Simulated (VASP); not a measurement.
OSZICAR of a VASP run on NbC (rock salt):

File OSZICAR:
```
       N       E                     dE             d eps       ncg     rms          rms(c)
DAV:   1     0.180644614077E+03    0.18064E+03   -0.10231E+04  2496   0.164E+03
DAV:   2    -0.138849929011E+02   -0.19453E+03   -0.18626E+03  2948   0.570E+02
DAV:   3    -0.257057494111E+02   -0.11821E+02   -0.11096E+02  3768   0.115E+02
DAV:   4    -0.263494881656E+02   -0.64374E+00   -0.64048E+00  3588   0.254E+01
DAV:   5    -0.263960981224E+02   -0.46610E-01   -0.46509E-01  4132   0.605E+00    0.137E+01
DAV:   6    -0.227829772342E+02    0.36131E+01   -0.18766E+01  4084   0.406E+01    0.404E+00
DAV:   7    -0.226540936102E+02    0.12888E+00   -0.71304E-01  3848   0.980E+00    0.259E+00
DAV:   8    -0.226434224764E+02    0.10671E-01   -0.11471E-01  3048   0.336E+00    0.680E-01
DAV:   9    -0.226406291724E+02    0.27933E-02   -0.24756E-02  3396   0.116E+00    0.310E-01
DAV:  10    -0.226408284451E+02   -0.19927E-03   -0.15065E-03  3972   0.494E-01    0.156E-01
DAV:  11    -0.226406789592E+02    0.14949E-03   -0.71570E-04  3092   0.207E-01    0.274E-02
DAV:  12    -0.226406805718E+02   -0.16127E-05   -0.31725E-05  4024   0.817E-02    0.133E-02
DAV:  13    -0.226406799341E+02    0.63774E-06   -0.23695E-06  2640   0.202E-02
   1 F= -.21973623E+02 E0= -.21973318E+02  d E =-.219736E+02
```

Which electronic solver shows in the log?

It is blocked Davidson (ALGO = Normal, or the opening steps of other solvers). The INCAR had ALGO = Normal.

Can the final energy be trusted as converged?

The calculation finished and met its thresholds. It stopped with EDIFF = 1E-6, NELM = 100, NSW = 40 and EDIFFG = -0.02 after 1 ionic step (LDA (Ceperley-Alder, Perdew-Zunger), plane waves, VASP's LDA PAW potentials (set 64)).

The compound is NbC in the rock salt structure. This run relaxes it under an external pressure of 5 GPa, so F and E0 in the last line include the pressure-volume term and lie above the energy of the last electronic step. The electron count is odd and the run is not spin-polarised, which forces a metal.
